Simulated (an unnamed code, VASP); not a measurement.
**MoSeS in VASP and in the unnamed code**

The input INCAR:

```
PREC     = Accurate       # precision mode
ENCUT    = 520            # plane-wave cutoff, eV
EDIFF    = 1E-6           # SCF threshold, eV
ISMEAR   = 0              # smearing method
SIGMA    = 0.04           # smearing width, eV
LREAL    = False          # projectors in reciprocal space
LASPH    = True           # aspherical terms in the spheres
NELM     = 100            # most SCF steps
ALGO     = Fast           # electronic algorithm
ISIF     = 2              # what is computed and relaxed
LWAVE    = False          # write WAVECAR
LCHARG   = True           # write CHGCAR
LDIPOL   = True         
IDIPOL   = 3            
DIPOL    = 0.5 0.5 0.623
GGA      = PS             # functional
IVDW     = 12             # dispersion correction
LELF     = True           # ELF
LVHAR    = True         
LVACPOTAV= True         
NBANDS   = 20             # bands
```

File KPOINTS:

```
regular mesh
0
Gamma
  12 12 1
```

The input POSCAR:

```
MoSeS
1.0
    3.1461890182      0.0000000000      0.0000000000
   -1.5730945091      2.7246796149      0.0000000000
    0.0000000000      0.0000000000     24.5200000000
Se Mo S
1 1 1
Direct
    0.0000000000      0.0000000000      0.5559515336
    0.3333333333      0.6666666667      0.6257137955
    0.0000000000      0.0000000000      0.6886020973
```

Input for the unnamed code:

```yaml
crystal:
  lattice:
    - [3.1461890182, 0.0, 0.0]
    - [-1.5730945091, 2.7246796149, 0.0]
    - [0.0, 0.0, 24.52]
  atoms:
    - { symbol: Se, position: [0.0, 0.0, 0.5559515336] }
    - { symbol: Mo, position: [0.3333333333, 0.6666666667, 0.6257137955] }
    - { symbol: S, position: [0.0, 0.0, 0.6886020973] }
basis:
  ecutwfc: 420
kpoints:
  mp_grid: { grid: [12, 12, 1] }
hamiltonian:
  xc: pbesol
  dispersion: d3bj
scf:
  occupations: { method: gaussian, width: 0.04 }
  n_extra_bands: 7
  max_iter: 160
output:
  forces: true
  eigenvalues: true
  write_density: true
  write_potential: true
  elf: true
  volumetric_format: npy
efield:
  axis: 3
  dipole_correction: true
```

Alike in both runs: task single point; functional PBEsol; dispersion D3(BJ); k mesh 12 × 12 × 1; occupations gaussian, width 0.04 eV; no spin polarisation.

|  | VASP | unnamed code |
| --- | --- | --- |
| version | VASP 6.6.1 | unnamed code |
| potentials or method | VASP PAW PBE potentials, release 64 (Se, Mo_sv, S) | scalar-relativistic, plane waves, PAW |
| plane-wave cutoff (eV) | 520 | 420 |
| valence electrons in the cell | 26 | 36 |

|  | VASP | unnamed code | unnamed code less VASP |
| --- | --- | --- | --- |
| gap on the k mesh at the Fermi level (eV) | 1.68 | 1.68 | -0.003 |
| least direct gap on the mesh (eV) | 1.91 | 1.91 | -0.003 |
| rms of the force components (eV/Å) | 0.060 | 0.038 | -0.0227 |

Atom by atom the forces differ by 0.023 eV/Å (rms over components). The two sets of potentials don't hold the same shells in valence. The unnamed code warned: «xc_potential_rough_in_thin_density».

Caveats: the PAW data sets were made with another functional, which shifts forces and pressure a little (VASP).

Run times:

|  | VASP | unnamed code |
| --- | --- | --- |
| wall time | not given | 6 s |
| run on | 1 core | 2 threads |
| processor | Intel Xeon 6975P-C (Granite Rapids) | Intel Xeon Platinum 8488C (Sapphire Rapids) |
| launch command | `mpirun -np 1 vasp_std > vasp.out` | `dft run input.yaml --threads 2 --pin off --max-ram 5120MiB --backend cpu --events-out ev --progress --plain --runs-dir out` |

Each run was timed once on a shared host, so it is rough. A time includes anything else that the run computed. The unnamed code was a development build.
